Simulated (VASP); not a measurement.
These are PBE GGA with D3 dispersion (Becke-Johnson damping), VASP's PBE PAW potentials (set 64) (plane waves; VASP 6.6.1) values and carry that method's errors.

The input files of a VASP run:

File POSCAR:
```
CH4
1.0
 12.0000000000   0.0000000000   0.0000000000
  0.0000000000  12.5000000000   0.0000000000
  0.0000000000   0.0000000000  13.0000000000
C H
1 4
Cartesian
  6.0000000000   6.2500000000   6.5000000000
  6.6291120000   6.8791125000   7.1291220000
  5.3708760000   5.6208875000   7.1291220000
  6.6291120000   5.6208875000   5.8708780000
  5.3708760000   6.8791125000   5.8708780000
```

**KPOINTS**
```
kpoints
0
Gamma
1 1 1
```

**INCAR**
```
SYSTEM = CH4
PREC = Normal
ENCUT = 450
EDIFF = 1E-5
NELM = 100
ALGO = Normal
LREAL = Auto
LASPH = .TRUE.
ISMEAR = 0
SIGMA = 0.05
GGA = PE
IVDW = 12
LWAVE = .TRUE.
LCHARG = .FALSE.
NELMIN = 4
SYMPREC = 1E-4
IBRION = 2
ISIF = 2
NSW = 70
EDIFFG = -0.03
```

POTCAR, in this order: C H (PBE.64 set). Program: vasp_gam.

Question: What will the output report for the largest plane-wave count, number of space-group operations, FFT grid (NGX, NGY, NGZ)?

Answer: 
largest plane-wave count: 21118
number of space-group operations: 4
FFT grid (NGX, NGY, NGZ): 64 × 70 × 70

The cell is a molecule in a box.
